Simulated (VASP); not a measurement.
A convergence study with VASP on BN (wurtzite): one setting is varied, all else stays as given below, so the limit is that of these other settings.

```yaml
crystal:
  lattice:
    - [1.27500, -2.20837, 0.00000]
    - [1.27500, 2.20837, 0.00000]
    - [0.00000, 0.00000, 4.22000]
  atoms:
    - { symbol: B, position: [0.66667, 0.33333, 0.50000] }
    - { symbol: B, position: [0.33333, 0.66667, 0.00000] }
    - { symbol: N, position: [0.66667, 0.33333, 0.87500] }
    - { symbol: N, position: [0.33333, 0.66667, 0.37500] }
```

All values below come from PBE GGA, VASP's PBE PAW potentials (set 64) (plane waves; VASP). The tightest run used: 700 eV cut-off, 18×18×10 Γ-centred mesh, Gaussian smearing of 0.010 eV, potentials B N. The Γ modes are from density-functional perturbation theory without LO–TO splitting, so the LO modes of this polar crystal, which lie higher, are not among them.

| setting | mean ε∞ | highest Γ mode (cm⁻¹) | irreducible k-points |
|---|---|---|---|
| 4×4×2 mesh | 4.95 | 1112.1 | 8 |
| 6×6×3 mesh | 4.69 | 1114.0 | 14 |
| 8×8×4 mesh | 4.63 | 1111.0 | 30 |

**Question.** These are the cheaper rows. Estimate the results at 18×18×10 mesh, and how far the last row shown lies from them.

**Answer.** 
| quantity | tightest run | last row shown is off by |
|---|---|---|
| mean ε∞ | 4.62 | 0.01 |
| highest Γ mode (cm⁻¹) | 1112.3 | -1.3 |

The compound is BN in the wurtzite structure, a metastable high-pressure form. Neither the cell nor the atomic positions were relaxed at this level.
